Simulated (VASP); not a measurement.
VASP runs on Ta2N (space group P-3m1) share one base input (PBE GGA, plane waves, VASP's PBE PAW potentials (set 64)) and change the settings named in each case.

### KPOINTS
```
K-points
0
G
14 14 8
0 0 0
```

### POSCAR
```
Ta2N
1
    3.0854670000     0.0000000000     0.0000000000
   -1.5427330000     2.6720930000     0.0000000000
    0.0000000000     0.0000000000     4.8269850000
Ta N
2 1
Direct
  0.6666670000   0.3333330000   0.7452900000
  0.3333330000   0.6666670000   0.2547100000
  0.0000000000   0.0000000000   0.0000000000
```

INCAR:
```
# general
SYSTEM  = Ta2N
PREC    = Accurate
ENCUT   = 400
LREAL   = .False.   # projection in real space or not
LASPH   = .True.   # aspherical one-centre terms

# electronic loop
EDIFF   = 1E-6   # SCF stop (eV)
NELM    = 100   # most electronic steps
ALGO    = Normal   # blocked Davidson
LMAXMIX = 6   # l cut-off of mixed one-centre charges

# smearing
ISMEAR  = -1
SIGMA   = 0.136

# functional
GGA     = PE

# ions
ISIF    = 2   # forces and stress, cell fixed

# output
LWAVE   = .False.
LCHARG  = .False.
```

POTCAR, in this order: Ta_pv N (PBE.64 set). Program: vasp_std.

```csv
change,E (eV/atom),P (GPa),largest force (eV/Å),−TS (eV)
base run,-11.4547,5.26,0.190,-0.0732
"GGA removed, POTCAR Ta_pv N (LDA.64 set)",-12.5468,-7.70,0.235,-0.0731
"GGA_COMPAT = .FALSE., LNONCOLLINEAR = .TRUE., LSORBIT = .TRUE., MAGMOM = 0.0 0.0 0.0 0.0 0.0 0.0 0.0 0.0 0.0, program vasp_ncl",-11.9141,5.56,0.190,-0.0732
KPOINTS 6×6×3 Γ-centred mesh,-11.4531,5.26,0.176,-0.0770
"LDAU = .TRUE., LDAUJ = 0 0, LDAUL = 2 -1, LDAUTYPE = 2, LDAUU = 4.0 0",-9.0536,17.29,0.699,-0.0739
```
 Energies of different potentials or functionals have different zeros. At this cut-off the stress carries a Pulay error, which pulls relaxed volumes low.

The structure comes from a computed database's Ta2N entry; how it stands against other phases isn't given here. The cell was not relaxed at this level. The electron count is odd and the run is not spin-polarised, which forces a metal. VASP warned that the highest band is occupied, so more bands are needed.
